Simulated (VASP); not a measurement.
These are vdW-DF2, VASP's PBE PAW potentials (set 64) (plane waves; VASP 6.6.1) values and carry that method's errors.

Input for VASP

INCAR:
```
AGGAC  =  0.0
ALGO  =  Normal
EDIFF  =  1E-7
ENCUT  =  520
GGA  =  ML
ICHARG  =  11
ISMEAR  =  0
LASPH  =  .True.
LCHARG  =  .False.
LMAXMIX  =  6
LORBIT  =  11
LREAL  =  .False.
LUSE_VDW  =  .True.
LWAVE  =  .False.
NELM  =  100
PREC  =  Accurate
SIGMA  =  0.05
SYSTEM  =  Ir
ZAB_VDW  =  -1.8867
```

### POSCAR
```
Ir
1
   -0.0000000000     1.9931203846     1.9931203846
    1.9931203846     0.0000000000     1.9931203846
    1.9931203846     1.9931203846    -0.0000000000
Ir
1
Direct
  0.0000000000   0.0000000000   0.0000000000
```

File KPOINTS:
```
k-points along high-symmetry lines
15
Line-mode
Reciprocal
  0.000000   0.000000   0.000000 ! GAMMA
  0.500000   0.000000   0.500000 ! X

  0.500000   0.000000   0.500000 ! X
  0.625000   0.250000   0.625000 ! U

  0.375000   0.375000   0.750000 ! K
  0.000000   0.000000   0.000000 ! GAMMA

  0.000000   0.000000   0.000000 ! GAMMA
  0.500000   0.500000   0.500000 ! L

  0.500000   0.500000   0.500000 ! L
  0.500000   0.250000   0.750000 ! W

  0.500000   0.250000   0.750000 ! W
  0.500000   0.000000   0.500000 ! X
```

POTCAR, in this order: Ir (PBE.64 set). Program: vasp_std. Read from the step before: CHGCAR.

Output of the run:

OSZICAR:
```
       N       E                     dE             d eps       ncg     rms          rms(c)
DAV:   1     0.519747085398E+02    0.51975E+02   -0.45099E+03  1456   0.101E+03
DAV:   2    -0.418191678893E+01   -0.56157E+02   -0.53096E+02  1464   0.213E+02
DAV:   3    -0.498860084145E+01   -0.80668E+00   -0.80440E+00  1936   0.343E+01
DAV:   4    -0.499585042881E+01   -0.72496E-02   -0.72486E-02  1984   0.255E+00
DAV:   5    -0.499589910099E+01   -0.48672E-04   -0.48673E-04  1928   0.139E-01
DAV:   6    -0.499590027749E+01   -0.11765E-05   -0.11768E-05  2072   0.133E-02
DAV:   7    -0.499590027978E+01   -0.22898E-08   -0.78285E-09  1968   0.422E-04
   1 F= -.49959003E+01 E0= -.49950716E+01  d E =-.165742E-02
```

### OUTCAR
```
 val. band max:        9.2633457926   @ k =   0.5446   0.0893   0.5446

 cond. band min:       9.2726702062   @ k =   0.3929   0.0000   0.3929



 k-point     1 :       0.0000    0.0000    0.0000
  band No.  band energies     occupation
      1      -0.8735      2.00000
      2       5.6285      2.00000
      3       5.6285      2.00000
      4       5.6285      2.00000
      5       7.8125      2.00000
      6       7.8125      2.00000
      7      23.6853      0.00000
      8      28.4898      0.00000

 k-point     2 :       0.0357    0.0000    0.0357
  band No.  band energies     occupation
      1      -0.8057      2.00000
      2       5.5812      2.00000
      3       5.6647      2.00000
      4       5.6647      2.00000
      5       7.7593      2.00000
      6       7.8313      2.00000
      7      23.7953      0.00000
      8      28.2668      0.00000

 k-point     3 :       0.0714    0.0000    0.0714
  band No.  band energies     occupation
      1      -0.6041      2.00000
      2       5.4443      2.00000
      3       5.7729      2.00000
      4       5.7729      2.00000
      5       7.6048      2.00000
      6       7.8871      2.00000
      7      24.1188      0.00000
      8      27.7824      0.00000

 k-point     4 :       0.1071    0.0000    0.1071
  band No.  band energies     occupation
      1      -0.2756      2.00000
      2       5.2313      2.00000
      3       5.9521      2.00000
      4       5.9521      2.00000
      5       7.3654      2.00000
      6       7.9779      2.00000
      7      24.6369      0.00000
      8      27.2914      0.00000

 k-point     5 :       0.1429    0.0000    0.1429
  band No.  band energies     occupation
      1       0.1672      2.00000
      2       4.9611      2.00000
      3       6.2002      2.00000
      4       6.2002      2.00000
      5       7.0687      2.00000
      6       8.1005      2.00000
      7      25.3212      0.00000
      8      26.9151      0.00000
...
```

The density is held fixed in this step, so its total energy and stress have no physical meaning. Unless said otherwise, spin-orbit coupling is left out, though it shifts the bands of the heavy elements here.

This is Ir in the fcc structure, a metal without a gap: the "val. band max" and "cond. band min" in the log are only the sampled levels next to this run's Fermi level, not band edges. That Fermi level comes from filling the bands at the k-points of the path alone. The metal's own has to be taken from the self-consistent run on a full mesh. It was relaxed first, which changed the volume by +12 %.
